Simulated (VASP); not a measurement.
Consider the following.

```yaml
crystal:
  lattice:
    - [0.00000, 3.03969, 3.03969]
    - [3.03969, 0.00000, 3.03969]
    - [3.03969, 3.03969, 0.00000]
  atoms:
    - { symbol: Cd, position: [0.00000, 0.00000, 0.00000] }
    - { symbol: Se, position: [0.25000, 0.25000, 0.25000] }
```

All values below come from PBEsol GGA, VASP's PBE PAW potentials (set 64) (plane waves; VASP). Numerical set-up: 480 eV cut-off, 10×10×10 Γ-centred mesh, Gaussian smearing of 0.050 eV, potentials Cd Se.

Stress in GPa, positive for a compressed cell; the cube axes lie along x, y and z, and the ions stay on their sites.

| strain | σxx | σyy | σzz |
|---|---|---|---|
| none | 0.37 | 0.37 | 0.37 |
| εxx = +0.5 %, εyy = +0.5 % | -0.18 | -0.18 | -0.09 |
| εxx = -0.5 %, εyy = -0.5 % | 0.95 | 0.95 | 0.87 |
| εxx = +1.0 %, εyy = +1.0 % | -0.71 | -0.71 | -0.53 |
| εxx = -1.0 %, εyy = -1.0 % | 1.56 | 1.56 | 1.40 |
| εxx = +1.5 %, εyy = +1.5 % | -1.22 | -1.22 | -0.95 |
| εxx = -1.5 %, εyy = -1.5 % | 2.19 | 2.19 | 1.95 |
| εxx = +2.0 %, εyy = +2.0 % | -1.70 | -1.70 | -1.34 |
| εxx = -2.0 %, εyy = -2.0 % | 2.86 | 2.86 | 2.54 |

### Question
Fit C11 and C12 to these rows, and predict the stress for εxx = +3.0 %, εyy = +3.0 %.

### Answer
Least squares on Δσ_i = −C11 ε_i − C12 (ε_j + ε_k) over all components shown gives C11 = 65 GPa and C12 = 48 GPa, and so σxx, σyy, σzz = -3.04, -3.04, -2.53 GPa. The run gave -2.61, -2.61, -2.04 GPa; the difference holds the non-linear terms and numerical noise.

Left out are shears, moved atoms, failed runs and, from the fit, strains over 2.5 %.

The compound is CdSe in the zinc blende structure, whereas wurtzite is the usual form.
